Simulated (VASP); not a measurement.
A run of VASP 6.6.1 is set up as follows.

Contents of INCAR:

```
SYSTEM = LuN
PREC = Accurate
ENCUT = 520
EDIFF = 1E-6
ISMEAR = 0
SIGMA = 0.1
LREAL = .False.
LASPH = .True.
NELM = 60
ALGO = Normal
ISIF = 2
LWAVE = .False.
LCHARG = .False.
LDIPOL = .True.
IDIPOL = 3
DIPOL = 0.5 0.5 0.500
GGA = PE
IVDW = 12
NBANDS = 22
```

File KPOINTS:

```
Automatic mesh
0
Gamma
  14 14 1
  0 0 0
```

POSCAR

```
LuN
1.0
    3.2009236457      0.0000000000      0.0000000000
    0.0000000000      3.2009236457      0.0000000000
    0.0000000000      0.0000000000     28.0000000000
Lu N
1 1
Direct
    0.0000000000      0.0000000000      0.5000000000
    0.5000000000      0.5000000000      0.5000000000
```

Potentials or basis: VASP PAW PBE potentials, release 64 (Lu, N).

The run is started by

```bash
$ cat potpaw_PBE.64/Lu/POTCAR potpaw_PBE.64/N/POTCAR > POTCAR
$ mpirun -np 1 vasp_std > vasp.out
```

What does it give for the band gap on the k mesh?

None (metal or under the smearing width).

Estimate the dispersion energy per atom.

-0.107 eV.

Spin-orbit coupling is left out, which matters for the levels of Lu.

The PBE+D3(BJ) single point behind this (2 atoms in its input) took 5.4 min of wall time on one MPI rank of Intel Xeon Platinum 8375C (Ice Lake). The host was shared with other jobs.
